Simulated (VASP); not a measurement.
OSZICAR of a VASP run on MnAs (NiAs type):

File OSZICAR:
```
       N       E                     dE             d eps       ncg     rms          rms(c)
DAV:   1     0.346571171282E+03    0.34657E+03   -0.19776E+04  5832   0.157E+03
DAV:   2    -0.102952182257E+02   -0.35687E+03   -0.34474E+03  5662   0.437E+02
DAV:   3    -0.304443608245E+02   -0.20149E+02   -0.19555E+02  6704   0.110E+02
DAV:   4    -0.308855700411E+02   -0.44121E+00   -0.43923E+00  6076   0.155E+01
DAV:   5    -0.308914769566E+02   -0.59069E-02   -0.59045E-02  6476   0.207E+00    0.182E+01
DAV:   6    -0.318569543728E+02   -0.96548E+00   -0.40637E+01  5877   0.656E+01    0.204E+01
DAV:   7    -0.282026355036E+02    0.36543E+01   -0.16198E+01  5723   0.451E+01    0.527E+00
DAV:   8    -0.282682841459E+02   -0.65649E-01   -0.10017E+00  5742   0.534E+00    0.285E+00
DAV:   9    -0.282542860862E+02    0.13998E-01   -0.13760E-01  5961   0.345E+00    0.103E+00
DAV:  10    -0.282555874939E+02   -0.13014E-02   -0.15997E-02  5971   0.940E-01    0.543E-01
DAV:  11    -0.282554512470E+02    0.13625E-03   -0.27509E-03  6071   0.478E-01    0.206E-01
DAV:  12    -0.282554886900E+02   -0.37443E-04   -0.48149E-04  6748   0.191E-01    0.561E-02
DAV:  13    -0.282554819719E+02    0.67182E-05   -0.70265E-05  6313   0.574E-02    0.193E-02
DAV:  14    -0.282554807018E+02    0.12700E-05   -0.11611E-05  5937   0.206E-02    0.123E-02
DAV:  15    -0.282554787606E+02    0.19413E-05   -0.19878E-06  6144   0.128E-02    0.328E-03
DAV:  16    -0.282554781767E+02    0.58383E-06   -0.25705E-07  4931   0.364E-03    0.173E-03
DAV:  17    -0.282554780585E+02    0.11823E-06   -0.48878E-08  2898   0.195E-03    0.519E-04
DAV:  18    -0.282554780129E+02    0.45614E-07   -0.81760E-09  2858   0.662E-04
   1 F= -.29400346E+02 E0= -.29400475E+02  d E =-.294003E+02  mag=     5.3776
       N       E                     dE             d eps       ncg     rms          rms(c)
DAV:   1    -0.282558072174E+02   -0.32916E-03   -0.43776E-03  5696   0.515E-01    0.935E-02
DAV:   2    -0.282557093005E+02    0.97917E-04   -0.20174E-04  6282   0.151E-01    0.530E-02
DAV:   3    -0.282556873695E+02    0.21931E-04   -0.10307E-04  6002   0.114E-01    0.404E-02
DAV:   4    -0.282556738161E+02    0.13553E-04   -0.32791E-05  6069   0.601E-02    0.125E-02
DAV:   5    -0.282556743369E+02   -0.52080E-06   -0.20173E-06  5749   0.108E-02    0.660E-03
DAV:   6    -0.282556726854E+02    0.16515E-05   -0.31638E-07  4705   0.534E-03    0.234E-03
DAV:   7    -0.282556719859E+02    0.69953E-06   -0.64655E-08  2842   0.266E-03    0.101E-03
DAV:   8    -0.282556719894E+02   -0.35079E-08   -0.15562E-08  2822   0.143E-03
   2 F= -.29400382E+02 E0= -.29400509E+02  d E =-.356376E-04  mag=     5.3787
```

Task: Which electronic solver shows in the log?

Result: It is blocked Davidson (ALGO = Normal, or the opening steps of other solvers). The INCAR had ALGO = Normal.

Task: How was spin treated?

Result: Collinear spin (ISPIN = 2): the summary line carries one mag value, 5.38 μB in the cell.

Task: Can the final energy be trusted as converged?

Result: The calculation finished and met its thresholds. It stopped with EDIFF = 1E-7, NELM = 100, NSW = 30 and EDIFFG = -0.01 after 2 ionic steps (PBE GGA with D3 dispersion (zero damping), plane waves, VASP's PBE PAW potentials (set 64)).

The compound is MnAs in the NiAs type structure. This run relaxes it. Symmetry was kept, so distortions that lower it aren't found.
